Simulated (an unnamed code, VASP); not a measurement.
## Cross-check of CsPbCl3 between VASP and the unnamed code

Aim: how closely do two programs agree when they are given the same cell, functional and k mesh? The cell is generated by rule, not measured, and may not be a known phase. The cell is taken from a series of runs on this material, whose earlier steps may have relaxed, scaled, displaced or heated it; both programs get it as it stands.

Method: plane waves, with VASP 6.6.1 beside it; PBEsol, in the unnamed code.

The structure was built from a prototype and need not be the compound's stable phase.

## 1. The structure

It takes space group C2/c (No. 15, monoclinic). The conventional cell has a = 13.786 Å, b = 7.775 Å, c = 7.775 Å, α = 90.00°, β = 124.33°, γ = 90.00°. Nearest to Cs lie 12 Cl at 3.48 to 4.48 Å. Nearest to Pb lie 6 Cl at 2.84 to 2.85 Å. Cl has 2 Pb at 2.84 Å and 4 Cs at 3.48 to 4.48 Å nearest. Nearest to Cl lie 2 Pb at 2.85 Å and 4 Cs at 3.67 to 4.10 Å. Farther neighbours and most contacts between anions are not listed.

Structure file:

```cif
data_structure
_symmetry_space_group_name_H-M 'P 1'
_symmetry_Int_Tables_number 1
_cell_length_a 7.9137
_cell_length_b 7.9137
_cell_length_c 7.9137
_cell_angle_alpha 121.156
_cell_angle_beta 121.156
_cell_angle_gamma 88.009
_cell_volume 344.10
loop_
_atom_site_label
_atom_site_type_symbol
_atom_site_fract_x
_atom_site_fract_y
_atom_site_fract_z
_atom_site_occupancy
Cs1 Cs 0.74063 0.25000 0.49063 1
Cs2 Cs 0.25937 0.75000 0.50937 1
Pb3 Pb 0.00000 0.00000 0.00000 1
Pb4 Pb 0.50000 0.50000 0.00000 1
Cl5 Cl 0.81947 0.31947 0.12750 1
Cl6 Cl 0.18053 0.68053 0.87250 1
Cl7 Cl 0.73199 0.75000 0.98199 1
Cl8 Cl 0.26801 0.25000 0.01801 1
Cl9 Cl 0.30803 0.18053 0.50000 1
Cl10 Cl 0.69197 0.81947 0.50000 1
```

## 2. VASP: relaxation of cell and atoms, PBEsol

The relaxed volume is the usual yardstick between codes: in a stiff, nearly cubic crystal its relative difference is about their pressure difference at one cell divided by the bulk modulus.

Lines of VASP's logs that name or quote its potential files are left out.

The input, INCAR:

```
SYSTEM = CsPbCl3
PREC = Accurate
ENCUT = 500
EDIFF = 1E-07
NELM = 120
ISMEAR = 0
SIGMA = 0.01
LREAL = .FALSE.
ALGO = Normal
GGA = PS
NBANDS = 54
LORBIT = 11
LWAVE = .FALSE.
LCHARG = .FALSE.
ISIF = 3
IBRION = 2
NSW = 80
EDIFFG = -0.005
LASPH = .TRUE.
GGA_COMPAT = .FALSE.
NELMIN = 4
EFERMI = MIDGAP
KPAR = 2
```

The input, POSCAR:

```
CsPbCl3
1.0
   -3.8875070000      3.8875070000      5.6922260000
    3.8875070000     -3.8875070000      5.6922260000
    3.8875070000      3.8875070000     -5.6922260000
Cs Pb Cl
2 2 6
Direct
    0.7406319140      0.2500000000      0.4906319140
    0.2593680860      0.7500000000      0.5093680860
    0.0000000000      0.0000000000      0.0000000000
    0.5000000000      0.5000000000      0.0000000000
    0.8194695195      0.3194693909      0.1274994489
    0.1805306091      0.6805306091      0.8725006797
    0.7319936016      0.7500000000      0.9819936016
    0.2680063984      0.2500000000      0.0180063984
    0.3080300580      0.1805306091      0.5000001286
    0.6919700706      0.8194695195      0.5000001286
```

The input, KPOINTS:

```
Automatic mesh
0
Gamma
6 6 6
0 0 0
```

The projector-augmented-wave data sets are Cs_sv, Pb_d and Cl (PBE family, release 64).

The run is started by

```sh
> mpirun -np 2 vasp_std
```

Numbers of over 12 decimals in the logs are rounded to 6 here.

Log:

```text
[banner, memory and clock lines left out]
running    2 mpi-ranks, on    1 nodes
 distrk:  each k-point on    1 cores,    2 groups
 distr:  one band on    1 cores,    1 groups

 POSCAR found type information on POSCAR CsPbCl
 POSCAR found :  3 types and      10 ions
|                                                                             |
|               ----> ADVICE to this user running VASP <----                  |
|                                                                             |
|     You enforced a specific xc type in the INCAR file but a different       |
|     [... a line on the potential file left out ...]
|     I HOPE YOU KNOW WHAT YOU ARE DOING!                                     |
|                                                                             |

 LDA part: xc-table for (Slater+PW92), standard interpolation
 POSCAR, INCAR and KPOINTS ok, starting setup
 FFT: planning ... GRIDC
 FFT: planning ... GRID_SOFT
 FFT: planning ... GRID
 WAVECAR not read
 entering main loop
       N       E                     dE             d eps       ncg     rms          rms(c)
DAV:   1     0.862349877244E+03    0.86235E+03   -0.37297E+04  7344   0.144E+03
DAV:   2     0.964868314799E+02   -0.76586E+03   -0.73492E+03  8574   0.350E+02
DAV:   3    -0.326242468168E+02   -0.12911E+03   -0.12760E+03  9622   0.164E+02
DAV:   4    -0.381756026482E+02   -0.55514E+01   -0.55304E+01  9456   0.409E+01
DAV:   5    -0.384159315100E+02   -0.24033E+00   -0.24018E+00  9974   0.790E+00    0.720E+00
DAV:   6    -0.369501194641E+02    0.14658E+01   -0.27314E+00 10234   0.143E+01    0.461E+00
DAV:   7    -0.368865459334E+02    0.63574E-01   -0.12271E+00 11380   0.512E+00    0.226E+00
DAV:   8    -0.369084763711E+02   -0.21930E-01   -0.17898E-01 11322   0.250E+00    0.422E-01
DAV:   9    -0.369065044781E+02    0.19719E-02   -0.31582E-02 11586   0.116E+00    0.171E-01
DAV:  10    -0.369075359578E+02   -0.10315E-02   -0.37677E-03  8820   0.244E-01    0.956E-02
DAV:  11    -0.369080610395E+02   -0.52508E-03   -0.63114E-04 10154   0.156E-01    0.202E-02
DAV:  12    -0.369080919892E+02   -0.30950E-04   -0.78033E-05 11672   0.460E-02    0.884E-03
DAV:  13    -0.369080984380E+02   -0.64488E-05   -0.12288E-05  8538   0.133E-02    0.379E-03
DAV:  14    -0.369080988398E+02   -0.40181E-06   -0.10040E-06  8866   0.524E-03    0.210E-03
DAV:  15    -0.369080992235E+02   -0.38367E-06   -0.86364E-07  8024   0.561E-03    0.735E-04
DAV:  16    -0.369080992544E+02   -0.30873E-07   -0.57378E-08  5524   0.135E-03
   1 F= -.36908099E+02 E0= -.36908099E+02  d E =-.369081E+02
[... from here on, the cycles between the ionic steps are left out ...]
   2 F= -.36908263E+02 E0= -.36908263E+02  d E =-.163405E-03
   3 F= -.36908307E+02 E0= -.36908307E+02  d E =-.208069E-03
   4 F= -.36908392E+02 E0= -.36908392E+02  d E =-.843016E-04
   5 F= -.36908475E+02 E0= -.36908475E+02  d E =-.168167E-03
   6 F= -.36908437E+02 E0= -.36908437E+02  d E =-.129615E-03
   7 F= -.36908499E+02 E0= -.36908499E+02  d E =-.191430E-03
   8 F= -.36908570E+02 E0= -.36908570E+02  d E =-.716571E-04
   9 F= -.36908638E+02 E0= -.36908638E+02  d E =-.139734E-03
 curvature:  -4.74 expect dE=-0.104E-03 dE for cont linesearch -0.663E-07
 trial: gam= 0.26405 g(F)=  0.800E-05 g(S)=  0.139E-04 ort = 0.150E-05 (trialstep = 0.180E+01)
 search vector abs. value=  0.340E-04
 bond charge predicted
       N       E                     dE             d eps       ncg     rms          rms(c)
DAV:   1    -0.369087226614E+02   -0.84227E-04   -0.11958E-02  7470   0.562E-01    0.724E-02
DAV:   2    -0.369086981447E+02    0.24517E-04   -0.95734E-04 10044   0.176E-01    0.279E-02
DAV:   3    -0.369086767805E+02    0.21364E-04   -0.47854E-05 10118   0.468E-02    0.152E-02
DAV:   4    -0.369086713896E+02    0.53909E-05   -0.12895E-05 11038   0.232E-02    0.613E-03
DAV:   5    -0.369086698467E+02    0.15429E-05   -0.14850E-06 11046   0.711E-03    0.204E-03
DAV:   6    -0.369086697327E+02    0.11406E-06   -0.82618E-08  4938   0.186E-03    0.120E-03
DAV:   7    -0.369086695675E+02    0.16521E-06   -0.34644E-08  4760   0.133E-03    0.177E-04
DAV:   8    -0.369086695554E+02    0.12099E-07   -0.96140E-09  4662   0.918E-04
  10 F= -.36908670E+02 E0= -.36908670E+02  d E =-.310684E-04
 trial-energy change:   -0.000031  1 .order   -0.000030   -0.000040   -0.000020
 step:   3.1168(harm=  3.6694)  dis= 0.00165  next Energy=   -36.908677 (dE=-0.389E-04)
 reached required accuracy - stopping structural energy minimisation
```

OUTCAR, selected parts (step 2):

```text
ion  position               nearest neighbor table
   1  0.741  0.250  0.491-
   2  0.259  0.750  0.509-
   3  0.000  0.000  0.000-   5 2.84  10 2.84   6 2.84   9 2.84   8 2.85   7 2.85
   4  0.500  0.500  0.000-   9 2.84   6 2.84  10 2.84   5 2.84   8 2.85   7 2.85
   5  0.819  0.319  0.127-   3 2.84   4 2.84
   6  0.181  0.681  0.873-   3 2.84   4 2.84
   7  0.732  0.750  0.982-   3 2.85   4 2.85
   8  0.268  0.250  0.018-   3 2.85   4 2.85
   9  0.308  0.181  0.500-   4 2.84   3 2.84
  10  0.692  0.819  0.500-   3 2.84   4 2.84

  LATTYP: Found a body centered tetragonal cell.
 ALAT       =     7.7750140000
 C/A-ratio  =     1.4642355628

 Subroutine GETGRP returns: Found  4 space group operations
 (whereof  2 operations were pure point group operations)

The static configuration has the point symmetry S_2 .
 The point group associated with its full space group is C_2h.

 Found     68 irreducible k-points:

   k-points           NKPTS =     68   k-points in BZ     NKDIM =     68   number of bands    NBANDS=     54

   dimension x,y,z NGX =    60 NGY =   60 NGZ =   60
   dimension x,y,z NGXF=   120 NGYF=  120 NGZF=  120

   ENCUT  =  500.0 eV  36.75 Ry    6.06 a.u.  14.43 14.43 14.43*2*pi/ulx,y,z

   NELECT =      88.0000    total number of electrons

 k-points in reciprocal lattice and weights: Automatic mesh
   0.00000000  0.00000000  0.00000000       0.005
   0.16666667  0.00000000 -0.00000000       0.019
   0.00000000  0.16666667 -0.00000000       0.009
   0.16666667  0.00000000 -0.16666667       0.009
   0.33333333 -0.00000000  0.00000000       0.019
  -0.00000000  0.33333333  0.00000000       0.009
   0.33333333 -0.00000000 -0.33333333       0.009
   0.50000000  0.00000000 -0.00000000       0.009
   0.00000000  0.50000000 -0.00000000       0.005
[...]
-0.33333333 -0.33333333  0.33333333       0.009
   0.50000000  0.50000000  0.50000000       0.005

 average (electrostatic) potential at core
       1 -48.6760       2 -48.6761       3 -95.1695       4 -95.1695       5 -93.4802
       6 -93.4802       7 -93.5251       8 -93.5251       9 -93.4802      10 -93.4802

 E-fermi :   2.4658

 k-point     1 :       0.0000    0.0000    0.0000
  band No.  band energies     occupation
    ...
     40      -0.6616      2.00000
     41      -0.5676      2.00000
     42      -0.5301      2.00000
     43      -0.5108      2.00000
     44       1.4198      2.00000
     45       3.5117      0.00000
     46       3.7568      0.00000
     47       3.7929      0.00000
     48       5.3035      0.00000
     49       6.0830      0.00000
    ...

 k-point     2 :       0.1667    0.0000   -0.0000
  band No.  band energies     occupation
    ...
     40      -0.6706      2.00000
     41      -0.5723      2.00000
     42      -0.5511      2.00000
     43      -0.4403      2.00000
     44       1.0777      2.00000
     45       3.8166      0.00000
     46       3.9673      0.00000
     47       4.0912      0.00000
     48       5.4937      0.00000
     49       6.1984      0.00000
    ...

 k-point     3 :       0.0000    0.1667   -0.0000
  band No.  band energies     occupation
    ...
     40      -0.6760      2.00000
     41      -0.5635      2.00000
     42      -0.5610      2.00000
     43      -0.4359      2.00000
     44       1.0680      2.00000
     45       3.8131      0.00000
     46       4.0021      0.00000
     47       4.0594      0.00000
     48       5.5019      0.00000
     49       6.1936      0.00000
    ...

  Total        0.0103977     -0.0014835     -0.0131879      0.0000000     -0.0000000     -0.0194173
  in kB        0.0484625     -0.0069144     -0.0614677      0.0000000     -0.0000000     -0.0905022
  external PRESSURE =      -0.0066398 kB  Pullay stress =       0.0000000 kB

  energy-cutoff  :      500.00
  volume of cell :      343.75
      direct lattice vectors                 reciprocal lattice vectors
    -3.862669213  3.903782644  5.678425464    -0.000149166  0.128080901  0.087951110
     3.881870852 -3.903782644  5.691560271     0.128974430  0.000000000  0.087733046
     3.862669213  3.903782644 -5.678425464     0.129123596  0.128080901 -0.000218064

 POSITION                                       TOTAL-FORCE (eV/Angst)
 -----------------------------------------------------------------------------------
      0.00480      3.82907      2.84250        -0.000000     -0.000784      0.000000
      3.87707      0.07471      2.84906        -0.000000      0.000784      0.000000
      3.88187      3.90378      5.69156        -0.000000     -0.000000      0.000000
      3.87227      3.90378      0.00657        -0.000000     -0.000000      0.000000
     -1.43342      2.44204      5.74980        -0.001718     -0.002873      0.002699
      5.31529      1.46174     -0.05824         0.001718      0.002873     -0.002699
      3.87707      3.76523      2.84906        -0.000000     -0.002206      0.000000
      0.00480      0.13855      2.84250         0.000000      0.002206      0.000000
      1.44302      2.44204     -0.06481         0.001718     -0.002873     -0.002699
      2.43886      1.46174      5.75637        -0.001718      0.002873      0.002699
 -----------------------------------------------------------------------------------
    total drift:                               -0.000924     -0.001720     -0.000000

  FREE ENERGIE OF THE ION-ELECTRON SYSTEM (eV)
  ---------------------------------------------------
  free  energy   TOTEN  =       -36.9086695554 eV

  energy  without entropy=      -36.9086695554  energy(sigma->0) =      -36.90866956

 reached required accuracy - stopping structural energy minimisation

 total charge
# of ion       s       p       d       tot
------------------------------------------
    1        1.843   4.700   0.021   6.563
    2        1.843   4.700   0.021   6.563
    3        1.506   0.430   9.854  11.790
    4        1.506   0.430   9.854  11.790
    5        1.590   3.501   0.000   5.091
    6        1.590   3.501   0.000   5.091
    7        1.589   3.497   0.000   5.086
    8        1.589   3.497   0.000   5.086
    9        1.590   3.501   0.000   5.091
   10        1.590   3.501   0.000   5.091
--------------------------------------------------
tot         16.236  31.257  19.750  67.243

[... 3 further parts left out ...]
```

CONTCAR:

```
CsPbCl3
   1.00000000000000
    -3.8626692129047138    3.9037826438796284    5.6784254635221227
     3.8818708516391847   -3.9037826438796284    5.6915602712646347
     3.8626692129047138    3.9037826438796284   -5.6784254635221227
  Cs              Pb              Cl
     2     2     6
Direct
     0.7404310392643713    0.2500000000000000    0.4904310392643711
     0.2595689607356289    0.7500000000000000    0.5095689607356287
     1.0000000000000000    1.0000000000000000    1.0000000000000000
     0.5000000000000000    0.5000000000000000    1.0000000000000000
     0.8186938750707211    0.3195737626200834    0.1264369615055798
     0.1813062535292789    0.6804262373799168    0.8735631670944201
     0.7322544062066151    0.7500000000000000    0.9822544062066151
     0.2677455937933851    0.2500000000000000    0.0177455937933851
     0.3068631988854965    0.1804262373799167    0.4991201124506378
     0.6931369297145037    0.8195738912200832    0.5008801447493622
```

The run keeps the 4 symmetry operations of its start, so it cannot find a distortion of lower symmetry.

(Continued in part 2 of 2.)

[Lines on the potential files, build, host, timing and source positions are cut from VASP's logs without a mark.]

[Logs are printed without paths, hosts, clocks, repeated set-up lines and the standing remarks that a program may print on its own settings, such as how far it seeks lower states.]

[Hosts, paths, dates, database ids (printed as entryN), source tags and the programs' standing remarks are cut or masked in the printed files.]

[VASP runs that did not converge can be left out without a line of their own.]
